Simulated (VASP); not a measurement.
Computed with PBE GGA, VASP's PBE PAW potentials (set 64) (plane waves; VASP).

VASP input:

File POSCAR:
```
CoGa
1
    2.8800000000     0.0000000000     0.0000000000
    0.0000000000     2.8800000000     0.0000000000
    0.0000000000     0.0000000000     2.8800000000
Ga Co
1 1
Direct
  0.5000000000   0.5000000000   0.5000000000
  0.0000000000   0.0000000000   0.0000000000
```

**INCAR**
```
ALGO=Normal
EDIFF=1E-6
ENCUT=400
GGA=PE
ISIF=2
ISMEAR=0
LASPH=T
LCHARG=F
LMAXMIX=4
LREAL=F
LWAVE=F
NELECT=21.9
NELM=100
PREC=Accurate
SIGMA=0.05
SYSTEM=CoGa
```

KPOINTS:
```
Automatic mesh
0
Gamma
11 11 11
0 0 0
```

POTCAR, in this order: Ga_d Co (PBE.64 set). Program: vasp_std.

The cell is charged (0.1 electrons short of neutral), with a uniform compensating background. Its total energy and pressure therefore depend on the arbitrary zero of the average potential, and aren't those of neutral CoGa.

Task: What does the run give for the energy per atom (σ→0), pressure, band gap (on the k-mesh)?

Result: 
The energy per atom (σ→0) comes out as -5.723 eV/atom and the band gap (on the k-mesh) is none (metal, semimetal or under 0.01 eV). The pressure comes out as -9.26 GPa.

### OSZICAR
```
...
DAV:   6    -0.139026684927E+02   -0.13164E+01   -0.26629E+01  1881   0.685E+01    0.129E+01
DAV:   7    -0.114629082200E+02    0.24398E+01   -0.11311E+01  1750   0.502E+01    0.161E+00
DAV:   8    -0.114541138231E+02    0.87944E-02   -0.26570E-01  1915   0.533E+00    0.724E-01
DAV:   9    -0.114469725030E+02    0.71413E-02   -0.24004E-02  2200   0.234E+00    0.153E-01
DAV:  10    -0.114467038033E+02    0.26870E-03   -0.72886E-04  2261   0.385E-01    0.715E-02
DAV:  11    -0.114466908280E+02    0.12975E-04   -0.87450E-05  2494   0.156E-01    0.142E-02
DAV:  12    -0.114466898678E+02    0.96021E-06   -0.36921E-06  1840   0.303E-02
   1 F= -.11446690E+02 E0= -.11445970E+02  d E =-.143999E-02
```

The compound is CoGa in the CsCl type structure. The cell was not relaxed at this level. The run is one of a series of settings (ISMEAR = 0, NELECT = 21.9, SIGMA = 0.05 against the base run), some of them coarse on purpose. The run is not spin-polarised, so no magnetic state was tried.
